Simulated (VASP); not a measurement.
Calculation: PBE GGA, VASP's PBE PAW potentials (set 64) (plane waves; VASP).

The input files of a VASP run:

INCAR:
```
! general
SYSTEM =SnS2
PREC   =Accurate
ENCUT  =500   ! plane-wave cut-off (eV)
LREAL  =F   ! projection in real space or not
LASPH  =T   ! aspherical one-centre terms

! electronic loop
EDIFF  =1E-6   ! SCF stop (eV)
NELM   =100   ! most electronic steps
ALGO   =Normal   ! blocked Davidson
LMAXMIX=4

! smearing
ISMEAR =1   ! Methfessel-Paxton
SIGMA  =0.1

! functional
GGA    =PE

! ions
IBRION =2   ! conjugate gradients
NSW    =40
ISIF   =3
EDIFFG =-0.02   ! ionic stop
PSTRESS=300   ! kbar

! output
LWAVE  =F
LCHARG =F
```

### POSCAR
```
SnS2
1
    1.7333744862    -3.0023084235     0.0000000000
    1.7333744862     3.0023084235     0.0000000000
   -0.0000000000     0.0000000000     4.8167694587
Sn S
1 2
Direct
  0.0000000000   0.0000000000   0.0000000000
  0.3333330000   0.6666670000   0.3036014712
  0.6666670000   0.3333330000   0.6963985288
```

**KPOINTS**
```
Automatic mesh
0
Gamma
10 10 7
0 0 0
```

POTCAR, in this order: Sn_d S (PBE.64 set). Program: vasp_std.

What VASP printed:

File OSZICAR:
```
       N       E                     dE             d eps       ncg     rms          rms(c)
DAV:   1     0.199552455500E+03    0.19955E+03   -0.12821E+04  2748   0.195E+03
DAV:   2     0.741620757060E+01   -0.19214E+03   -0.18886E+03  3006   0.423E+02
DAV:   3    -0.116279642461E+02   -0.19044E+02   -0.18241E+02  3412   0.118E+02
DAV:   4    -0.122318927023E+02   -0.60393E+00   -0.60157E+00  3373   0.212E+01
DAV:   5    -0.122459736105E+02   -0.14081E-01   -0.14075E-01  4127   0.331E+00    0.139E+01
DAV:   6    -0.118317633504E+02    0.41421E+00   -0.93474E-01  4114   0.118E+01    0.914E+00
DAV:   7    -0.117969531442E+02    0.34810E-01   -0.37463E-01  3731   0.446E+00    0.186E+00
DAV:   8    -0.117931589224E+02    0.37942E-02   -0.38368E-02  3414   0.220E+00    0.719E-01
DAV:   9    -0.117930501821E+02    0.10874E-03   -0.33511E-03  3242   0.403E-01    0.193E-01
DAV:  10    -0.117930461564E+02    0.40257E-05   -0.41154E-04  3683   0.221E-01    0.783E-02
DAV:  11    -0.117930651655E+02   -0.19009E-04   -0.29786E-05  3243   0.434E-02    0.364E-02
DAV:  12    -0.117930756223E+02   -0.10457E-04   -0.12302E-05  3119   0.282E-02    0.244E-02
DAV:  13    -0.117930754404E+02    0.18190E-06   -0.43110E-07  2662   0.631E-03
   1 F= -.24056990E+01 E0= -.24057186E+01  d E =-.240570E+01
       N       E                     dE             d eps       ncg     rms          rms(c)
DAV:   1    -0.118063180585E+02   -0.13242E-01   -0.10882E-01  2755   0.233E+00    0.186E-01
DAV:   2    -0.118066852643E+02   -0.36721E-03   -0.67001E-03  3648   0.619E-01    0.128E-01
DAV:   3    -0.118066311587E+02    0.54106E-04   -0.13582E-04  3404   0.154E-01    0.823E-02
DAV:   4    -0.118066053321E+02    0.25827E-04   -0.11042E-04  4021   0.149E-01    0.161E-02
DAV:   5    -0.118066051681E+02    0.16404E-06   -0.13545E-05  3104   0.302E-02    0.106E-02
DAV:   6    -0.118066052653E+02   -0.97254E-07   -0.78452E-07  1962   0.944E-03
   2 F= -.24069198E+01 E0= -.24069681E+01  d E =-.122074E-02
       N       E                     dE             d eps       ncg     rms          rms(c)
DAV:   1    -0.118106984444E+02   -0.40933E-02   -0.11784E-02  2751   0.769E-01    0.579E-02
DAV:   2    -0.118107400007E+02   -0.41556E-04   -0.72989E-04  3662   0.204E-01    0.409E-02
DAV:   3    -0.118107344350E+02    0.55657E-05   -0.14687E-05  3405   0.502E-02    0.263E-02
DAV:   4    -0.118107316270E+02    0.28080E-05   -0.11679E-05  3725   0.484E-02    0.527E-03
DAV:   5    -0.118107313932E+02    0.23383E-06   -0.14015E-06  2095   0.101E-02
   3 F= -.24070127E+01 E0= -.24070731E+01  d E =-.131367E-02
       N       E                     dE             d eps       ncg     rms          rms(c)
DAV:   1    -0.118482172517E+02   -0.37486E-01   -0.68531E-02  3507   0.444E+00    0.327E-01
DAV:   2    -0.118464983894E+02    0.17189E-02   -0.48547E-03  3581   0.124E+00    0.159E-01
DAV:   3    -0.118459091586E+02    0.58923E-03   -0.15542E-03  3493   0.746E-01    0.333E-02
DAV:   4    -0.118458982080E+02    0.10951E-04   -0.12405E-04  3039   0.111E-01    0.191E-02
DAV:   5    -0.118458879054E+02    0.10303E-04   -0.74028E-06  3877   0.348E-02    0.580E-03
DAV:   6    -0.118458859690E+02    0.19364E-05   -0.83864E-07  1662   0.117E-02    0.192E-03
DAV:   7    -0.118458860441E+02   -0.75098E-07   -0.35626E-07  1479   0.832E-03
   4 F= -.24069800E+01 E0= -.24070418E+01  d E =0.327015E-04
       N       E                     dE             d eps       ncg     rms          rms(c)
DAV:   1    -0.118278185520E+02    0.18067E-01   -0.19568E-02  3505   0.235E+00    0.176E-01
DAV:   2    -0.118273187495E+02    0.49980E-03   -0.13978E-03  3567   0.670E-01    0.851E-02
DAV:   3    -0.118271530065E+02    0.16574E-03   -0.44267E-04  3483   0.399E-01    0.179E-02
DAV:   4    -0.118271543479E+02   -0.13414E-05   -0.35250E-05  3023   0.585E-02    0.102E-02
DAV:   5    -0.118271550413E+02   -0.69346E-06   -0.17432E-06  2331   0.184E-02
   5 F= -.24071014E+01 E0= -.24071624E+01  d E =-.887003E-04
```

File OUTCAR:
```
------------------------ aborting loop because EDIFF is reached ----------------------------------------
  FORCE on cell =-STRESS in cart. coord.  units (eV):
  Direction    XX          YY          ZZ          XY          YZ          ZX
  --------------------------------------------------------------------------------------
  Total        9.3606333      9.3607940      9.4505568      0.0000000      0.0000000     -0.0000000
  in kB      298.1076426    298.1127618    300.9714328      0.0000000      0.0000000     -0.0000000
  external PRESSURE =      -0.9360543 kB  Pullay stress =     300.0000000 kB
  volume of cell :       50.31
      direct lattice vectors                 reciprocal lattice vectors
     1.735012154 -3.005155004 -0.000000000     0.288182419 -0.166380769  0.000000000
     1.735012154  3.005155004 -0.000000000     0.288182419  0.166380769 -0.000000000
     0.000000000  0.000000000  4.824400011     0.000000000  0.000000000  0.207279661
  FREE ENERGIE OF THE ION-ELECTRON SYSTEM (eV)
  ---------------------------------------------------
  free  energy   TOTEN  =       -11.8271550413 eV

  energy  without entropy=      -11.8273380144  energy(sigma->0) =      -11.82721603
  enthalpy is  TOTEN    =        -2.4071013809 eV   P V=        9.4200536604

 reached required accuracy - stopping structural energy minimisation
```
(Selected blocks of OUTCAR.)

CONTCAR:
```
SnS2
   1.00000000000000
     1.7350121537320913   -3.0051550040569923   -0.0000000000000000
     1.7350121537320913    3.0051550040569923   -0.0000000000000000
     0.0000000000000000    0.0000000000000000    4.8244000112695140
  Sn              S
     1     2
Direct
     0.0000000000000000    0.0000000000000000    0.0000000000000000
     0.3333330000000032    0.6666669999999968    0.3016467243539115
     0.6666669999999968    0.3333330000000032    0.6983532756460885
```

**OUTCAR**
```
 val. band max:        9.7892697808   @ k =   0.1000   0.1000   0.0000

 cond. band min:       9.9481765387   @ k =   0.1000   0.0000   0.0000


 Fermi energy:         9.8653675284

 k-point     1 :       0.0000    0.0000    0.0000
  band No.  band energies     occupation
      1     -12.2499      2.00000
      2     -12.2498      2.00000
      3     -12.1838      2.00000
      4     -12.1306      2.00000
      5     -12.1306      2.00000
      6      -6.8196      2.00000
      7      -3.0350      2.00000
      8       1.3247      2.00000
      9       7.6553      2.00000
     10       7.6553      2.00000
     11       8.0959      2.00000
     12       8.0960      2.00000
     13       9.7493      2.06952
     14      11.6732     -0.00000
     15      12.4732      0.00000
     16      14.9334      0.00000
     17      14.9335      0.00000

 k-point     2 :       0.1000    0.0000    0.0000
  band No.  band energies     occupation
      1     -12.2611      2.00000
      2     -12.2397      2.00000
      3     -12.1758      2.00000
      4     -12.1383      2.00000
      5     -12.1301      2.00000
      6      -6.6833      2.00000
      7      -2.9422      2.00000
      8       1.4400      2.00000
      9       6.4445      2.00000
     10       7.0621      2.00000
     11       7.6770      2.00000
     12       8.5383      2.00000
     13       9.9482      0.00622
     14      12.3806      0.00000
     15      12.8922      0.00000
     16      14.4015      0.00000
     17      14.9854      0.00000

 k-point     3 :       0.2000    0.0000    0.0000
  band No.  band energies     occupation
      1     -12.2944      2.00000
      2     -12.2168      2.00000
      3     -12.1646      2.00000
      4     -12.1446      2.00000
      5     -12.1247      2.00000
      6      -6.2794      2.00000
      7      -2.7164      2.00000
      8       1.7540      2.00000
      9       4.7372      2.00000
     10       6.3116      2.00000
     11       6.5750      2.00000
...
```

Without a dispersion term in the relaxation, distances and binding between the weakly bound layers, chains or molecules are unreliable, and so is what depends on them. Unless said otherwise, spin-orbit coupling is left out, though it shifts the bands of the heavy elements here.

The compound is SnS2 in the 1T layered structure. This run relaxes it under an external pressure of 30 GPa. Symmetry was kept, so distortions that lower it aren't found.
